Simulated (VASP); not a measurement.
VASP runs on PbF2 (space group Fm-3m) share one base input (PBE GGA, plane waves, VASP's PBE PAW potentials (set 64)) and change the settings named in each case.

### INCAR
```
SIGMA = 0.02   ! width (eV)
ISIF = 2   ! forces and stress, cell fixed
NELM = 100
ALGO = Normal
SYSTEM = PbF2
LCHARG = .False.
ENCUT = 400   ! plane-wave cut-off (eV)
ISMEAR = -1
GGA = PE
EDIFF = 1E-6   ! SCF stop (eV)
LASPH = .True.   ! aspherical one-centre terms
LMAXMIX = 4
PREC = Accurate
LREAL = .False.   ! projection in real space or not
LWAVE = .False.
```

**POSCAR**
```
PbF2
2.970
  0.0000000000   1.0000000000   1.0000000000
  1.0000000000   0.0000000000   1.0000000000
  1.0000000000   1.0000000000   0.0000000000
Pb F
1 2
Cart
  0.0000000000   0.0000000000   0.0000000000
  0.5000000000   0.5000000000   0.5000000000
  1.5000000000   1.5000000000   1.5000000000
```

KPOINTS:
```
Automatic mesh
0
Gamma
7 7 7
0 0 0
```

POTCAR, in this order: Pb_d F (PBE.64 set). Program: vasp_std.

| change | E(σ→0) (eV/atom) | pressure (GPa) |
|---|---|---|
| base run | -4.7899 | -4.96 |
| GGA removed, POTCAR Pb_d F (LDA.64 set) | -5.3119 | ___ |
| GGA_COMPAT = .FALSE., LNONCOLLINEAR = .TRUE., LSORBIT = .TRUE., MAGMOM = 0.0 0.0 0.0 0.0 0.0 0.0 0.0 0.0 0.0, program vasp_ncl | -4.8812 | -5.08 |
| KPOINTS 5×5×5 Γ-centred mesh | -4.7915 | -4.88 |

**Question.** Some entries are withheld; supply them.

**Answer.** 
- GGA removed, POTCAR Pb_d F (LDA.64 set), pressure (GPa): -11.80

Energies of different potentials or functionals have different zeros.  Unless said otherwise, spin-orbit coupling is left out, though it shifts the bands of the heavy elements here. At 400 eV, a low cut-off for fluorine, Pulay stress makes the pressures too negative, probably by several GPa. Read them as differences between rows at the same cut-off, not as a sign that the cell would shrink.

Left out are runs that ran out of time, are held back, or changed the cell or the kind of run, fixed moments of cells without a moment, rows past the twelfth, gaps on odd meshes, pressures of charged cells and columns that move by less than the noise.

The structure is a typed PbF2 crystal (Fm-3m). The cell was not relaxed at this level.
